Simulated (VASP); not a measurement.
# RPA total energies of MgO, part 2 of 6

Wanted: where the RPA puts the energy minimum of MgO. The scan starts from a database cell, scaled to the smallest volume of the series. The cell is of the rock-salt type, one of the forms listed for this formula. The start is a computed cell from the Materials Project.

VASP 6.6.1, plane waves and PAW; the level of theory is named at each step.

So far. Step 3 (Exact exchange, volume ratio 0.92): The Hartree-Fock energy on these orbitals is -10.5137 eV an atom. Step 4 (Empty bands, volume ratio 0.92): WAVECAR now holds 528 bands for 8 electrons. Its independent-particle dielectric tensor has xx, yy, zz = 3.2, 3.2, 3.2 on this mesh, which isn't tested for convergence in mesh or bands and lacks local fields.

### 5. RPA correlation, volume ratio 0.92

This step: RPA correlation on LDA orbitals; plane waves and PAW (Mg_GW, O_GW) (VASP 6.6.1).

The RPA correlation energy follows from the response function on imaginary frequencies; VASP computes it for a row of response cutoffs and extrapolates.

File INCAR:

```
SYSTEM = MgO
PREC = Accurate
ENCUT = 560
ISMEAR = 0
SIGMA = 0.05
LREAL = .FALSE.
GGA = CA
NBANDS = 528
ALGO = ACFDT
ENCUTGW = 200
NOMEGA = 12
PRECFOCK = Fast
LWAVE = .FALSE.
LCHARG = .FALSE.
```

File POSCAR:

```
MgO
1.0
    0.0000000000      2.0395201231      2.0395201231
    2.0395201231      0.0000000000      2.0395201231
    2.0395201231      2.0395201231      0.0000000000
Mg O
1 1
Direct
    0.0000000000      0.0000000000      0.0000000000
    0.5000000000      0.5000000000      0.5000000000
```

File KPOINTS:

```
Automatic mesh
0
Gamma
7 7 7
0 0 0
```

PAW data sets: Mg_GW and O_GW (LDA family, release 64).

Launch:

```console
> mpirun -np 4 vasp_std
```

The program printed:

```text
[banner, memory and clock lines left out]
running    4 mpi-ranks, on    1 nodes
 distrk:  each k-point on    4 cores,    1 groups
 distr:  one band on    1 cores,    4 groups

 POSCAR found type information on POSCAR MgO
 POSCAR found :  2 types and       2 ions
 LDA part: xc-table for (Slater(with rela. corr.)+CA(PZ))
 , standard interpolation
 found WAVECAR, reading the header
 POSCAR, INCAR and KPOINTS ok, starting setup
 FFT: planning ... GRIDC
 FFT: planning ... GRID_SOFT
 FFT: planning ... GRID
 reading WAVECAR
 the WAVECAR file was read successfully
 initial charge from wavefunction
 available memory per node:    180.55 GB, setting MAXMEM to    184880

 The Fermi energy was updated, please check that it is located mid-gap
 values below the HOMO (VB) or above the LUMO (CB) will cause erroneous energies
 E-fermi :   6.4727

 the WAVEDER file was read successfully
 set NWRITE>2 for more details about minimax calculation
 number of imaginary grid points requested:      12
 number of distinct grids requested:  1
 quadrature errors minimized for energies in [ 0.566E+01, 0.568E+03 ]
 bosonic grid (T=0, re) determined with error: 0.1605E-08
 bosonic grid (re): 0.1605E-08
       1.2053       3.8580       7.3023      12.2987      20.0235
      32.4059      52.7291      86.7724     145.2366     250.1767
     460.0388    1050.3570
energies w=
    0.000    1.205    0.000    3.858    0.000    7.302    0.000   12.299
    0.000   20.023    0.000   32.406    0.000   52.729    0.000   86.772
    0.000  145.237    0.000  250.177    0.000  460.039    0.000 1050.357
 responsefunction array rank=     116
 LDA part: xc-table for (Slater(with rela. corr.)+CA(PZ))
 , standard interpolation

 min. memory requirement per mpi rank    469.8 MB, per node   1879.4 MB

 allocating   3 responsefunctions rank=   116
 shmem allocating  12 responsefunctions rank=   116
 response function shared by NCSHMEM nodes    1
 Doing            3  frequencies on each core in blocks of           12
NQ=   1    0.0000    0.0000    0.0000,
|.........|.........|.........|.........
 performed       8467000 updates of chi_q(r,r)
 total number of BLAS operations        864.98 Gflops
NQ=   2    0.1429    0.0000    0.0000,
|.........|.........|.........|.........
 performed      16934000 updates of chi_q(r,r)
 total number of BLAS operations       1776.50 Gflops
NQ=   3    0.2857    0.0000    0.0000,
|.........|.........|.........|.........
 performed      25401000 updates of chi_q(r,r)
 total number of BLAS operations       2656.86 Gflops
NQ=   4    0.4286    0.0000    0.0000,
|.........|.........|.........|.........
 performed      33868000 updates of chi_q(r,r)
 total number of BLAS operations       3446.98 Gflops
NQ=   5    0.1429    0.1429    0.0000,
|.........|.........|.........|.........
 performed      42335000 updates of chi_q(r,r)
 total number of BLAS operations       4311.96 Gflops
NQ=   6    0.2857    0.1429    0.0000,
|.........|.........|.........|.........
 performed      50802000 updates of chi_q(r,r)
 total number of BLAS operations       5146.60 Gflops
NQ=   7    0.4286    0.1429    0.0000,
|.........|.........|.........|.........
 performed      59269000 updates of chi_q(r,r)
 total number of BLAS operations       5981.23 Gflops
NQ=   8   -0.4286    0.1429    0.0000,
|.........|.........|.........|.........
 performed      67736000 updates of chi_q(r,r)
 total number of BLAS operations       6756.79 Gflops
NQ=   9   -0.2857    0.1429    0.0000,
|.........|.........|.........|.........
 performed      76203000 updates of chi_q(r,r)
 total number of BLAS operations       7606.53 Gflops
NQ=  10   -0.1429    0.1429    0.0000,
|.........|.........|.........|.........
 performed      84670000 updates of chi_q(r,r)
 total number of BLAS operations       8441.17 Gflops
NQ=  11    0.2857    0.2857    0.0000,
|.........|.........|.........|.........
 performed      93137000 updates of chi_q(r,r)
 total number of BLAS operations       9306.15 Gflops
NQ=  12    0.4286    0.2857    0.0000,
|.........|.........|.........|.........
 performed     101604000 updates of chi_q(r,r)
 total number of BLAS operations      10067.28 Gflops
NQ=  13   -0.4286    0.2857    0.0000,
|.........|.........|.........|.........
 performed     110071000 updates of chi_q(r,r)
 total number of BLAS operations      10857.41 Gflops
NQ=  14   -0.2857    0.2857    0.0000,
|.........|.........|.........|.........
 performed     118538000 updates of chi_q(r,r)
 total number of BLAS operations      11632.97 Gflops
NQ=  15    0.4286    0.4286    0.0000,
|.........|.........|.........|.........
 performed     127005000 updates of chi_q(r,r)
 total number of BLAS operations      12482.71 Gflops
NQ=  16   -0.4286    0.4286    0.0000,
|.........|.........|.........|.........
 performed     135472000 updates of chi_q(r,r)
 total number of BLAS operations      13302.37 Gflops
NQ=  17    0.4286    0.2857    0.1429,
|.........|.........|.........|.........
 performed     143939000 updates of chi_q(r,r)
 total number of BLAS operations      14063.51 Gflops
NQ=  18   -0.4286    0.2857    0.1429,
|.........|.........|.........|.........
 performed     152406000 updates of chi_q(r,r)
 total number of BLAS operations      14868.33 Gflops
NQ=  19   -0.4286    0.4286    0.1429,
|.........|.........|.........|.........
 performed     160873000 updates of chi_q(r,r)
 total number of BLAS operations      15643.90 Gflops
NQ=  20   -0.2857    0.4286    0.1429,
|.........|.........|.........|.........
 performed     169340000 updates of chi_q(r,r)
 total number of BLAS operations      16448.72 Gflops
 entering main loop
```

Elapsed: 4.5 min, on 4 MPI ranks of Intel Xeon Platinum 8375C at 2.90GHz (Ice Lake), shared host; peak memory 2.3 GiB; 18 min of CPU time.

OUTCAR, selected parts (step 5):

```text
   k-points           NKPTS =     20   k-points in BZ     NKDIM =    343   number of bands    NBANDS=    528

   NELECT =       8.0000    total number of electrons

 E-fermi :   6.4727

 Hartree contr. to MP2           -1.137613      0.000000

 Hartree contr. to MP2           -2.276519      0.000000

 Hartree contr. to MP2           -1.142254      0.000000

 Hartree contr. to MP2           -1.143924      0.000000

      cutoff energy     smooth cutoff   RPA   correlation   Hartree contr. to MP2

      cutoff energy     smooth cutoff   RPA   correlation   Hartree contr. to MP2
---------------------------------------------------------------------------------
            200.000           160.000      -10.3211184224      -16.2952973276
            190.476           152.381      -10.1778003218      -16.1013515953
            181.406           145.125      -10.0280118621      -15.8949739318
            172.768           138.214       -9.8714297683      -15.6754243275
            164.541           131.632       -9.7091824552      -15.4441669721
            156.705           125.364       -9.5402756637      -15.1995831096
            149.243           119.394       -9.3666087000      -14.9443283433
            142.136           113.709       -9.1864951628      -14.6756215537
  linear regression

  converged value                          -11.9982887316      -18.7048779375

[... 7 parts as in an earlier step ...]

[... 2 further parts left out ...]
```

Numbers from this step:

| Property | Result |
| --- | --- |
| RPA correlation energy | -12.00 eV |

Extrapolated by the program to an infinite response cutoff, the correlation energy is -5.9991 eV an atom. With exact exchange the total is -16.5128 eV an atom.

### 6. Comparison: r2SCAN, volume ratio 0.92

This step: r2SCAN; plane waves and PAW (Mg_GW, O_GW) (VASP 6.6.1).

For comparison the same cell is computed with r2SCAN.

File INCAR:

```
SYSTEM = MgO
PREC = Accurate
ENCUT = 560
EDIFF = 1E-06
NELM = 100
ISMEAR = 0
SIGMA = 0.05
LREAL = .FALSE.
ALGO = Normal
METAGGA = R2SCAN
LASPH = .TRUE.
NBANDS = 10
LWAVE = .FALSE.
LCHARG = .FALSE.
KPAR = 4
```

POSCAR is that of step 5.

KPOINTS is that of step 5.

Launch:

```console
> mpirun -np 4 vasp_std
```

The program printed:

```text
[banner, memory and clock lines left out]
running    4 mpi-ranks, on    1 nodes
 distrk:  each k-point on    1 cores,    4 groups
 distr:  one band on    1 cores,    1 groups

 POSCAR found type information on POSCAR MgO
 POSCAR found :  2 types and       2 ions
|                                                                             |
|               ----> ADVICE to this user running VASP <----                  |
|                                                                             |
|     You enforced a specific xc type in the INCAR file but a different       |
|     [... a line on the potential file left out ...]
|     I HOPE YOU KNOW WHAT YOU ARE DOING!                                     |
|                                                                             |

 LDA part: xc-table for (None), standard interpolation
 POSCAR, INCAR and KPOINTS ok, starting setup
 FFT: planning ... GRIDC
 FFT: planning ... GRID_SOFT
 FFT: planning ... GRID
 WAVECAR not read
 entering main loop
       N       E                     dE             d eps       ncg     rms          rms(c)
DAV:   1    -0.126501866596E+01   -0.12650E+01   -0.56176E+03   472   0.841E+02
DAV:   2    -0.557904742217E+02   -0.54525E+02   -0.47435E+02   424   0.252E+02
DAV:   3    -0.578318584537E+02   -0.20414E+01   -0.20361E+01   536   0.465E+01
DAV:   4    -0.578452728774E+02   -0.13414E-01   -0.13413E-01   506   0.363E+00
DAV:   5    -0.578453567387E+02   -0.83861E-04   -0.83860E-04   508   0.290E-01    0.707E+00
DAV:   6    -0.540062788382E+02    0.38391E+01   -0.54185E+00   572   0.187E+01    0.202E+00
DAV:   7    -0.540418235569E+02   -0.35545E-01   -0.31320E-01   634   0.594E+00    0.143E+00
DAV:   8    -0.540509844462E+02   -0.91609E-02   -0.56655E-02   442   0.476E+00    0.447E-01
DAV:   9    -0.540479332821E+02    0.30512E-02   -0.13378E-02   562   0.157E+00    0.721E-02
DAV:  10    -0.540480204677E+02   -0.87186E-04   -0.20794E-04   426   0.161E-01    0.114E-02
DAV:  11    -0.540480299201E+02   -0.94524E-05   -0.35348E-05   610   0.528E-02    0.822E-03
DAV:  12    -0.540480305405E+02   -0.62035E-06   -0.48770E-06   364   0.276E-02
   1 F= -.54048031E+02 E0= -.54048031E+02  d E =-.115986E-15
```

The job ended after 6.8 s (4 MPI ranks; peak memory 0.51 GiB; 24 s of CPU time).

Parts of OUTCAR (step 6):

```text
   NELECT =       8.0000    total number of electrons

 E-fermi :   3.8396

 k-point     1 :       0.0000    0.0000    0.0000
  band No.  band energies     occupation
      1     -15.1537      2.00000
      2       3.5732      2.00000
      3       3.5732      2.00000
      4       3.5732      2.00000
      5      10.1852      0.00000
      6      20.9855      0.00000
      7      20.9855      0.00000
      8      20.9855      0.00000
      9      25.4318      0.00000
    ...

  Total        1.6574080      1.6574080      1.6574080     -0.0000000      0.0000000     -0.0000000
  in kB      156.5042129    156.5042129    156.5042129     -0.0000000      0.0000000     -0.0000000
  external PRESSURE =     156.5042129 kB  Pullay stress =       0.0000000 kB

 POSITION                                       TOTAL-FORCE (eV/Angst)
 -----------------------------------------------------------------------------------
      0.00000      0.00000      0.00000         0.000000     -0.000000      0.000000
      2.03952      2.03952      2.03952         0.000000      0.000000     -0.000000
 -----------------------------------------------------------------------------------
    total drift:                               -0.000000     -0.000000      0.000000

  FREE ENERGIE OF THE ION-ELECTRON SYSTEM (eV)
  ---------------------------------------------------
  free  energy   TOTEN  =       -54.0480305405 eV

  energy  without entropy=      -54.0480305405  energy(sigma->0) =      -54.04803054

[... 8 parts as in an earlier step ...]

[... 8 further parts left out ...]
```

The PAW data sets were made with LDA, a small mismatch for this functional.

Numbers from this step:

| Property | Result |
| --- | --- |
| free energy (TOTEN) | -54.0480 eV |
| Fermi energy | 3.840 eV |
| pressure | 15.65 GPa |
| gap on the k-mesh | 6.612 eV |
| least direct gap on the k-mesh | 6.612 eV |

Its energy is -27.0240 eV an atom, on a zero of its own.

### 7. Orbitals for comparison: HSE06, volume ratio 0.92

This step: LDA; plane waves and PAW (Mg_GW, O_GW) (VASP 6.6.1).

A hybrid converges faster from good orbitals, so a cheap LDA run writes WAVECAR first.

File INCAR:

```
SYSTEM = MgO
PREC = Accurate
ENCUT = 560
EDIFF = 1E-05
NELM = 100
ISMEAR = 0
SIGMA = 0.05
LREAL = .FALSE.
ALGO = Normal
GGA = CA
NBANDS = 10
LORBIT = 11
LWAVE = .TRUE.
LCHARG = .FALSE.
KPAR = 4
```

POSCAR is that of step 6.

KPOINTS is that of step 6.

Launch:

```console
> mpirun -np 4 vasp_std
```

The program printed:

```text
[... set-up lines as in an earlier step ...]
 entering main loop
       N       E                     dE             d eps       ncg     rms          rms(c)
[... 9 cycles as in an earlier step ...]
DAV:  10    -0.132890435469E+02    0.74608E-05   -0.17469E-05   448   0.365E-02
   1 F= -.13289044E+02 E0= -.13289044E+02  d E =-.673182E-19
 writing wavefunctions
```

Run time: 2 s. Hardware: 4 MPI ranks; peak memory 0.46 GiB.

OUTCAR, selected parts (step 7):

```text
   NELECT =       8.0000    total number of electrons

 E-fermi :   3.9421

 k-point     1 :       0.0000    0.0000    0.0000
  band No.  band energies     occupation
      1     -13.8986      2.00000
      2       3.6427      2.00000
      3       3.6427      2.00000
      4       3.6427      2.00000
      5       9.3007      0.00000
      6      19.6997      0.00000
      7      19.6997      0.00000
      8      19.6997      0.00000
      9      23.9883      0.00000
    ...

  Total        1.1574411      1.1574411      1.1574411     -0.0000000     -0.0000000     -0.0000000
  in kB      109.2937936    109.2937936    109.2937936     -0.0000000     -0.0000000     -0.0000000
  external PRESSURE =     109.2937936 kB  Pullay stress =       0.0000000 kB

  FREE ENERGIE OF THE ION-ELECTRON SYSTEM (eV)
  ---------------------------------------------------
  free  energy   TOTEN  =       -13.2890435469 eV

  energy  without entropy=      -13.2890435469  energy(sigma->0) =      -13.28904355

[... 9 parts as in an earlier step ...]

[... 9 further parts left out ...]
```

This step gave:

```
free energy (TOTEN)            : -13.29 eV
Fermi energy                   : 3.942 eV
pressure                       : 10.93 GPa
gap on the k-mesh              : 5.658 eV
least direct gap on the k-mesh : 5.658 eV
```

The run ends at a pressure of 10.93 GPa.

### 8. Comparison: HSE06, volume ratio 0.92

This step: HSE06; plane waves and PAW (Mg_GW, O_GW) (VASP 6.6.1).

For comparison the same cell is computed with HSE06.

File INCAR:

```
SYSTEM = MgO
PREC = Accurate
ENCUT = 560
EDIFF = 1E-06
NELM = 100
ISMEAR = 0
SIGMA = 0.05
LREAL = .FALSE.
ALGO = Normal
LHFCALC = .TRUE.
AEXX = 0.25
GGA = PE
HFSCREEN = 0.2
LASPH = .TRUE.
NBANDS = 10
PRECFOCK = Fast
LWAVE = .FALSE.
LCHARG = .FALSE.
KPAR = 4
```

POSCAR is that of step 7.

KPOINTS is that of step 7.

The run starts from files that an earlier step left in the folder.

Launch:

```console
> mpirun -np 4 vasp_std
```

The program printed:

```text
[banner, memory and clock lines left out]
running    4 mpi-ranks, on    1 nodes
 distrk:  each k-point on    1 cores,    4 groups
 distr:  one band on    1 cores,    1 groups

 POSCAR found type information on POSCAR MgO
 POSCAR found :  2 types and       2 ions
 [... a notice as in an earlier step ...]

 LDA part: xc-table for (Slater+PW92), standard interpolation
 found WAVECAR, reading the header
 POSCAR, INCAR and KPOINTS ok, starting setup
 FFT: planning ... GRIDC
 FFT: planning ... GRID_SOFT
 FFT: planning ... GRID
 reading WAVECAR
 the WAVECAR file was read successfully
 initial charge from wavefunction
 entering main loop
       N       E                     dE             d eps       ncg     rms          rms(c)
DAV:   1    -0.142069587252E+02   -0.14207E+02   -0.90044E-01   422   0.126E+01    0.676E-01
DAV:   2    -0.141988992252E+02    0.80595E-02   -0.20472E-02   588   0.235E+00    0.346E-01
DAV:   3    -0.141969836216E+02    0.19156E-02   -0.10382E-02   616   0.933E-01    0.233E-01
DAV:   4    -0.141966718871E+02    0.31173E-03   -0.35242E-04   530   0.216E-01    0.144E-01
DAV:   5    -0.141964653943E+02    0.20649E-03   -0.14413E-04   442   0.265E-01    0.745E-02
DAV:   6    -0.141964091796E+02    0.56215E-04   -0.31673E-05   512   0.121E-01    0.401E-02
DAV:   7    -0.141963894897E+02    0.19690E-04   -0.62372E-06   504   0.426E-02    0.234E-02
DAV:   8    -0.141963830777E+02    0.64120E-05   -0.28505E-06   438   0.229E-02    0.139E-02
DAV:   9    -0.141963810369E+02    0.20409E-05   -0.77392E-07   222   0.164E-02    0.815E-03
DAV:  10    -0.141963804719E+02    0.56504E-06   -0.32192E-07   218   0.103E-02
   1 F= -.14196380E+02 E0= -.14196380E+02  d E =-.781683E-19
```

Run time: 86 s. Hardware: 4 MPI ranks; peak memory 0.92 GiB.

OUTCAR, selected parts (step 8):

```text
   k-points           NKPTS =     20   k-points in BZ     NKDIM =    343   number of bands    NBANDS=     10

   NELECT =       8.0000    total number of electrons

  exchange ACFDT corr.  =         0.00000000  see jH, gK, PRB 81, 115126

 E-fermi :   3.0000

 k-point     1 :       0.0000    0.0000    0.0000
  band No.  band energies     occupation
      1     -16.6675      2.00000
      2       2.7013      2.00000
      3       2.7013      2.00000
      4       2.7013      2.00000
      5      10.2266      0.00000
      6      21.0906      0.00000
      7      21.0906      0.00000
      8      21.0906      0.00000
      9      25.3159      0.00000
    ...

  FREE ENERGIE OF THE ION-ELECTRON SYSTEM (eV)
  ---------------------------------------------------
  free  energy   TOTEN  =       -14.1963804719 eV

  energy  without entropy=      -14.1963804719  energy(sigma->0) =      -14.19638047

[... 8 parts as in an earlier step ...]

[... 8 further parts left out ...]
```

This step gave:

```
free energy (TOTEN)            : -14.20 eV
Fermi energy                   : 3 eV
gap on the k-mesh              : 7.525 eV
least direct gap on the k-mesh : 7.525 eV
```

Its energy is -7.0982 eV an atom, on a zero of its own.

(Part 2 of 6 ends here.)

[Lines on the potential files, build, host, timing and source positions are cut from VASP's logs without a mark.]

[Logs are printed without paths, hosts, clocks, repeated set-up lines and the standing remarks that a program may print on its own settings, such as how far it seeks lower states.]

[Hosts, paths, dates, database ids (printed as entryN), source tags and the programs' standing remarks are cut or masked in the printed files.]

[Pressures printed for these runs are not shown converged in the cutoff: they can be off by several GPa and have the wrong sign.]
